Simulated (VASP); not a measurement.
```
AlB2
1.0
    1.48813    -2.60355     0.00000
    1.48813     2.60355     0.00000
    0.00000     0.00000     3.25930
Al B
1 2
Direct
  0.00000   0.00000   0.00000
  0.33348   0.66652   0.50000
  0.66652   0.33348   0.50000
```

Level of theory: PBE GGA, VASP's PBE PAW potentials (set 64) (plane waves; VASP). Settings: 600 eV cut-off, 12×12×8 Γ-centred mesh, first-order Methfessel-Paxton smearing of 0.10 eV, potentials Al B.

Task: Estimate the energy per atom (σ→0), pressure, band gap (on the k-mesh) with the smallest direct gap where there is one.

Result: 
```yaml
band gap (on the k-mesh): none (metal, semimetal or under 0.01 eV)
energy per atom (σ→0): -5.759 eV/atom
pressure: 39.7 kbar
```

The compound is AlB2 in the AlB2 type structure. This cell was strained or had an atom moved on purpose. Symmetry was kept, so distortions that lower it aren't found. The electron count is odd and the run is not spin-polarised, which forces a metal.
